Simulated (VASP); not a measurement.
# TiSe: vacancies and antisites compared, part 3 of 9

Which native defect is cheapest in TiSe, and how does that change with the growth condition? The start is a cell from a database of measured crystal structures.

VASP 6.6.1, plane waves and PAW; the level of theory is named at each step.

So far. Step 2 (Relaxing the host crystal): The run ended after 8 ionic steps, 0.132 eV below its first step, once forces and stress met EDIFFG = -0.02. Step 3 (The supercell without the defect): The host is treated as a metal, as its relaxation found a gap under 0.3 eV or none, and only the neutral defect is run.

## (4) Reference Se

This step: PBEsol; plane waves and PAW (Se) (VASP 6.6.1).

System of this step: Se. It takes space group P3_121 (No. 152, trigonal). The conventional cell has a = 4.505 Å, b = 4.505 Å, c = 4.979 Å, α = 90.00°, β = 90.00°, γ = 120.00°. Se has 2 Se at 2.38 Å nearest.

The reference for Se is its crystal, relaxed at the cutoff of the large cell.

File INCAR:

```
SYSTEM = Se
PREC = Normal
ENCUT = 300
EDIFF = 1E-05
NELM = 120
ISMEAR = 0
SIGMA = 0.1
LREAL = Auto
ALGO = Fast
GGA = PS
NBANDS = 15
LORBIT = 11
LWAVE = .FALSE.
LCHARG = .FALSE.
KPAR = 8
IBRION = 2
NSW = 25
ISIF = 3
EDIFFG = -0.02
POTIM = 0.4
```

File POSCAR:

```
Se
1.0
    4.5048207049      0.0000000000      0.0000000000
   -2.2524103524      3.9012891699      0.0000000000
    0.0000000000      0.0000000000      4.9787963167
Se
3
Direct
    0.2178929800      0.0000000000      0.3333333300
    0.0000000000      0.2178929800      0.6666666700
    0.7821070200      0.7821070200      0.0000000000
```

File KPOINTS:

```
Automatic mesh
0
Gamma
7 7 6
0 0 0
```

The projector-augmented-wave data sets are Se (PBE family, release 64).

On the command line:

```
$ mpirun -np 8 vasp_std
```

Log:

```text
[banner, memory and clock lines left out]
running    8 mpi-ranks, on    1 nodes
 distrk:  each k-point on    1 cores,    8 groups
 distr:  one band on    1 cores,    1 groups

 POSCAR found type information on POSCAR Se
 POSCAR found :  1 types and       3 ions
|                                                                             |
|           W    W    AA    RRRRR   N    N  II  N    N   GGGG   !!!           |
|           W    W   A  A   R    R  NN   N  II  NN   N  G    G  !!!           |
|           W    W  A    A  R    R  N N  N  II  N N  N  G       !!!           |
|           W WW W  AAAAAA  RRRRR   N  N N  II  N  N N  G  GGG   !            |
|           WW  WW  A    A  R   R   N   NN  II  N   NN  G    G                |
|           W    W  A    A  R    R  N    N  II  N    N   GGGG   !!!           |
|                                                                             |
|     For optimal performance we recommend to set                             |
|       NCORE = 2 up to number-of-cores-per-socket                            |
|     NCORE specifies how many cores store one orbital (NPAR=cpu/NCORE).      |
|     This setting can greatly improve the performance of VASP for DFT.       |
|     The default, NCORE=1 might be grossly inefficient on modern             |
|     multi-core architectures or massively parallel machines. Do your        |
|     Unfortunately you need to use the default for GW and RPA                |
|     calculations (for HF NCORE is supported but not extensively tested      |
|     yet).                                                                   |
|                                                                             |

|                                                                             |
|               ----> ADVICE to this user running VASP <----                  |
|                                                                             |
|     You have a (more or less) 'small supercell' and for smaller cells       |
|     it is recommended to use the reciprocal-space projection scheme!        |
|     The real-space optimization is not efficient for small cells and it     |
|     is also less accurate ...                                               |
|     Therefore, set LREAL=.FALSE. in the INCAR file.                         |
|                                                                             |

 [... a notice as in an earlier step ...]

 LDA part: xc-table for (Slater+PW92), standard interpolation
 POSCAR, INCAR and KPOINTS ok, starting setup
 FFT: planning ... GRIDC
 FFT: planning ... GRID_SOFT
 FFT: planning ... GRID
 WAVECAR not read
 entering main loop
       N       E                     dE             d eps       ncg     rms          rms(c)
DAV:   1     0.613584892482E+02    0.61358E+02   -0.52524E+03  1200   0.637E+02
DAV:   2    -0.772800234982E+01   -0.69086E+02   -0.66274E+02  1613   0.136E+02
DAV:   3    -0.115202390360E+02   -0.37922E+01   -0.37810E+01  1410   0.368E+01
DAV:   4    -0.115448072236E+02   -0.24568E-01   -0.24562E-01  1613   0.353E+00
DAV:   5    -0.115450035490E+02   -0.19633E-03   -0.19632E-03  1452   0.298E-01    0.681E+00
RMM:   6    -0.114564767546E+02    0.88527E-01   -0.38551E-02  1200   0.115E+00    0.408E+00
RMM:   7    -0.114231649150E+02    0.33312E-01   -0.78311E-02  1222   0.178E+00    0.202E-01
RMM:   8    -0.114224961943E+02    0.66872E-03   -0.63991E-03  1200   0.551E-01    0.487E-02
RMM:   9    -0.114225660955E+02   -0.69901E-04   -0.52786E-04  1200   0.170E-01    0.362E-02
RMM:  10    -0.114225809828E+02   -0.14887E-04   -0.83494E-05  1187   0.655E-02    0.128E-02
RMM:  11    -0.114225816683E+02   -0.68543E-06   -0.22039E-05   908   0.303E-02
   1 F= -.11422582E+02 E0= -.11422582E+02  d E =-.114226E+02
 curvature:   0.00 expect dE= 0.000E+00 dE for cont linesearch  0.000E+00
 trial: gam= 0.00000 g(F)=  0.449E-02 g(S)=  0.700E-02 ort = 0.000E+00 (trialstep = 0.100E+01)
 search vector abs. value=  0.115E-01
 bond charge predicted
       N       E                     dE             d eps       ncg     rms          rms(c)
DAV:   1    -0.114478606489E+02   -0.25280E-01   -0.53147E-01  1228   0.391E+00    0.511E-01
RMM:   2    -0.114372137247E+02    0.10647E-01   -0.19674E-02  1200   0.815E-01    0.267E-01
RMM:   3    -0.114337345036E+02    0.34792E-02   -0.12897E-02  1200   0.586E-01    0.862E-02
RMM:   4    -0.114338227998E+02   -0.88296E-04   -0.84865E-04  1200   0.198E-01    0.563E-02
RMM:   5    -0.114338424279E+02   -0.19628E-04   -0.14594E-04  1200   0.755E-02    0.247E-02
RMM:   6    -0.114338453835E+02   -0.29556E-05   -0.19496E-05   910   0.299E-02
   2 F= -.11433845E+02 E0= -.11433845E+02  d E =-.112637E-01
[... from here on, the cycles between the ionic steps are left out ...]
   3 F= -.11463797E+02 E0= -.11463797E+02  d E =-.412156E-01
   4 F= -.11490671E+02 E0= -.11490671E+02  d E =-.680895E-01
   5 F= -.11494174E+02 E0= -.11494174E+02  d E =-.350280E-02
   6 F= -.11503655E+02 E0= -.11503655E+02  d E =-.129834E-01
   7 F= -.11518061E+02 E0= -.11518061E+02  d E =-.273899E-01
   8 F= -.11530081E+02 E0= -.11530081E+02  d E =-.394097E-01
   9 F= -.11536756E+02 E0= -.11536756E+02  d E =-.667540E-02
  10 F= -.11543516E+02 E0= -.11543516E+02  d E =-.134353E-01
  11 F= -.11543514E+02 E0= -.11543514E+02  d E =-.134333E-01
  12 F= -.11543526E+02 E0= -.11543526E+02  d E =-.134450E-01
  13 F= -.11544359E+02 E0= -.11544359E+02  d E =-.833018E-03
  14 F= -.11546429E+02 E0= -.11546429E+02  d E =-.290353E-02
  15 F= -.11548648E+02 E0= -.11548648E+02  d E =-.512250E-02
  16 F= -.11548809E+02 E0= -.11548809E+02  d E =-.528268E-02
  17 F= -.11549054E+02 E0= -.11549054E+02  d E =-.245602E-03
  18 F= -.11549136E+02 E0= -.11549136E+02  d E =-.327748E-03
  19 F= -.11549274E+02 E0= -.11549274E+02  d E =-.137623E-03
  20 F= -.11549611E+02 E0= -.11549611E+02  d E =-.475232E-03
 curvature:  -2.13 expect dE=-0.603E-03 dE for cont linesearch -0.188E-03
 ZBRENT: increasing intervall
 opt :   2.7621  next Energy=   -11.550046 (dE=-0.910E-03)
 bond charge predicted
       N       E                     dE             d eps       ncg     rms          rms(c)
DAV:   1    -0.115529188987E+02   -0.33093E-02   -0.18157E-01  1228   0.235E+00    0.279E-01
RMM:   2    -0.115507600077E+02    0.21589E-02   -0.70653E-03  1200   0.520E-01    0.145E-01
RMM:   3    -0.115498797214E+02    0.88029E-03   -0.25886E-03  1200   0.285E-01    0.545E-02
RMM:   4    -0.115498875773E+02   -0.78560E-05   -0.27946E-04  1200   0.108E-01    0.297E-02
RMM:   5    -0.115498915639E+02   -0.39865E-05   -0.25034E-05   942   0.335E-02
  21 F= -.11549892E+02 E0= -.11549892E+02  d E =-.755314E-03
 curvature:  -4.92 expect dE=-0.148E-03 dE for cont linesearch -0.236E-05
 trial: gam=-0.07001 g(F)=  0.588E-05 g(S)=  0.242E-04 ort = 0.279E-04 (trialstep = 0.773E+00)
 search vector abs. value=  0.341E-04
 reached required accuracy - stopping structural energy minimisation
```

It took 23 s on 8 MPI ranks of AMD EPYC 7R43, shared host; peak memory 0.94 GiB; 2.9 min of CPU time.

Parts of OUTCAR (step 4):

```text
  LATTYP: Found a hexagonal cell.
 ALAT       =     4.5048207049
 C/A-ratio  =     1.1052152001

 Subroutine GETGRP returns: Found  6 space group operations
 (whereof  2 operations were pure point group operations)

The static configuration has the point symmetry C_2 .
 The point group associated with its full space group is D_3 .

 Found     40 irreducible k-points:

   k-points           NKPTS =     40   k-points in BZ     NKDIM =     40   number of bands    NBANDS=     15

   dimension x,y,z NGX =    20 NGY =   20 NGZ =   24
   dimension x,y,z NGXF=    40 NGYF=   40 NGZF=   48

   ENCUT  =  300.0 eV  22.05 Ry    4.70 a.u.   6.36  6.36  7.03*2*pi/ulx,y,z

   NELECT =      18.0000    total number of electrons

 E-fermi :   4.1844

 k-point     1 :       0.0000    0.0000    0.0000
  band No.  band energies     occupation
    ...
      5       0.3860      2.00000
      6       0.3860      2.00000
      7       1.9237      2.00000
      8       1.9237      2.00000
      9       3.2489      2.00000
     10       5.1990      0.00000
     11       5.1990      0.00000
     12       5.8470      0.00000
     13      10.0529      0.00000
     14      10.0529      0.00000
    ...

 k-point     2 :       0.1429    0.0000    0.0000
  band No.  band energies     occupation
    ...
      5      -0.1479      2.00000
      6       0.2952      2.00000
      7       2.1578      2.00000
      8       2.5863      2.00000
      9       3.1488      2.00000
     10       4.9997      0.00000
     11       5.1700      0.00000
     12       5.8471      0.00000
     13       9.7379      0.00000
     14       9.9828      0.00000
    ...

  Total        0.0003510      0.0003510     -0.0433555      0.0000000      0.0000000     -0.0000000
  in kB        0.0078172      0.0078172     -0.9655099      0.0000000      0.0000000     -0.0000000
  external PRESSURE =      -0.3166251 kB  Pullay stress =       0.0000000 kB

  energy-cutoff  :      300.00
  volume of cell :       71.94
      direct lattice vectors                 reciprocal lattice vectors
     4.017552772 -0.000000000  0.000000000     0.248907745  0.143706953 -0.000000000
    -2.008776386  3.479302762 -0.000000000     0.000000000  0.287413907 -0.000000000
     0.000000000  0.000000000  5.146877699    -0.000000000  0.000000000  0.194292551

 POSITION                                       TOTAL-FORCE (eV/Angst)
 -----------------------------------------------------------------------------------
      1.00554     -0.00000      1.71563         0.007128     -0.000000      0.000000
      3.51478      0.87082      3.43125        -0.003564      0.006173     -0.000000
      1.50601      2.60848      0.00000        -0.003564     -0.006173     -0.000000
 -----------------------------------------------------------------------------------
    total drift:                                0.000002     -0.000005      0.000000

  FREE ENERGIE OF THE ION-ELECTRON SYSTEM (eV)
  ---------------------------------------------------
  free  energy   TOTEN  =       -11.5498915639 eV

  energy  without entropy=      -11.5498915638  energy(sigma->0) =      -11.54989156

 total charge
# of ion       s       p       d       tot
------------------------------------------
    1        1.526   2.127   0.057   3.710
    2        1.526   2.127   0.057   3.710
    3        1.526   2.127   0.057   3.710
--------------------------------------------------
tot          4.579   6.382   0.171  11.131

[... 1 part as in an earlier step ...]

[... 7 further parts left out ...]
```

The gap is read on the k-mesh alone, so it is an upper bound where the band edges lie off the mesh. After so large a change of volume the plane waves of the start cell no longer fit, so the final stress carries a basis-set error. The run keeps the 6 symmetry operations of its start, so it cannot find a distortion of lower symmetry.

Relaxation path:

| step | energy less that of the first step (eV) | largest force (eV/Å) | pressure (GPa) | volume (Å³) |
| --- | --- | --- | --- | --- |
| 1 | 0.0000 | 0.1970 | -0.69 | 87.50 |
| 2 | -0.0113 | 0.2192 | -0.54 | 86.23 |
| 3 | -0.0412 | 0.3040 | 0.13 | 82.49 |
| 4 | -0.0681 | 0.4987 | 2.36 | 75.29 |
| 5 | -0.0716 | 0.4769 | 2.30 | 75.07 |
| 6 | -0.0811 | 0.4110 | 2.13 | 74.42 |
| 7 | -0.0955 | 0.2954 | 2.01 | 73.13 |
| 8 | -0.1075 | 0.1190 | 1.97 | 70.55 |
| 9 | -0.1142 | 0.0677 | 1.34 | 71.23 |
| 10 | -0.1209 | 0.0544 | 0.00 | 72.85 |
| 11 | -0.1209 | 0.0648 | -0.17 | 73.00 |
| 12 | -0.1209 | 0.0618 | -0.14 | 72.96 |
| 13 | -0.1218 | 0.0519 | -0.13 | 72.94 |
| 14 | -0.1238 | 0.0243 | -0.09 | 72.90 |
| 15 | -0.1261 | 0.0279 | 0.00 | 72.80 |
| 16 | -0.1262 | 0.0472 | 0.02 | 72.77 |
| 17 | -0.1265 | 0.0265 | -0.12 | 72.78 |
| 18 | -0.1266 | 0.0055 | -0.27 | 72.80 |
| 19 | -0.1267 | 0.0066 | -0.24 | 72.72 |
| 20 | -0.1270 | 0.0071 | -0.19 | 72.46 |
| 21 | -0.1273 | 0.0071 | -0.03 | 71.94 |

| conventional cell, symmetrised | before | after | change |
| --- | --- | --- | --- |
| a (Å) | 4.505 | 4.018 | -10.8 % |
| b (Å) | 4.505 | 4.018 | -10.8 % |
| c (Å) | 4.979 | 5.147 | +3.4 % |
| volume (Å³/atom) | 29.17 | 23.98 | -17.8 % |

The atoms that moved most (Å, as changes of fractional coordinates times the final cell):

| atom | dx | dy | dz | length |
| --- | --- | --- | --- | --- |
| Se2 | -0.065 | 0.113 | 0.000 | 0.130 |
| Se1 | 0.130 | 0.000 | 0.000 | 0.130 |
| Se3 | -0.065 | -0.113 | 0.000 | 0.130 |

Final coordinates:

```xyz
3
Lattice="4.0176 0.0000 0.0000 -2.0088 3.4793 0.0000 0.0000 0.0000 5.1469" Properties=species:S:1:pos:R:3 pbc="T T T"
Se    1.0055    0.0000    1.7156
Se   -0.5028    0.8708    3.4313
Se    1.5060    2.6085    0.0000
```

Numbers from this step:

```yaml
electronic_cycles: 108
electrons: 18
free_energy_toten: -11.55 eV
fermi_energy: 4.184 eV
labelled_metallic_from_the_levels_on_this_mesh: no
gap_on_the_k_mesh: 0.8807 eV
least_direct_gap_on_the_k_mesh: 1.069 eV
```

The run ended after 21 ionic steps, 0.127 eV below its first step, once forces and stress met EDIFFG = -0.02.

Energy at zero smearing: -11.54989 eV.

(Part 3 of 9 ends here.)

[Lines on the potential files, build, host, timing and source positions are cut from VASP's logs without a mark.]

[Logs are printed without paths, hosts, clocks, repeated set-up lines and the standing remarks that a program may print on its own settings, such as how far it seeks lower states.]

[Hosts, paths, dates, database ids (printed as entryN), source tags and the programs' standing remarks are cut or masked in the printed files.]

[In band tables of VASP the shares of atoms and orbitals are scaled to a sum of 1 inside the atoms' spheres.]

[Runs that stopped without an error message from VASP are left out.]
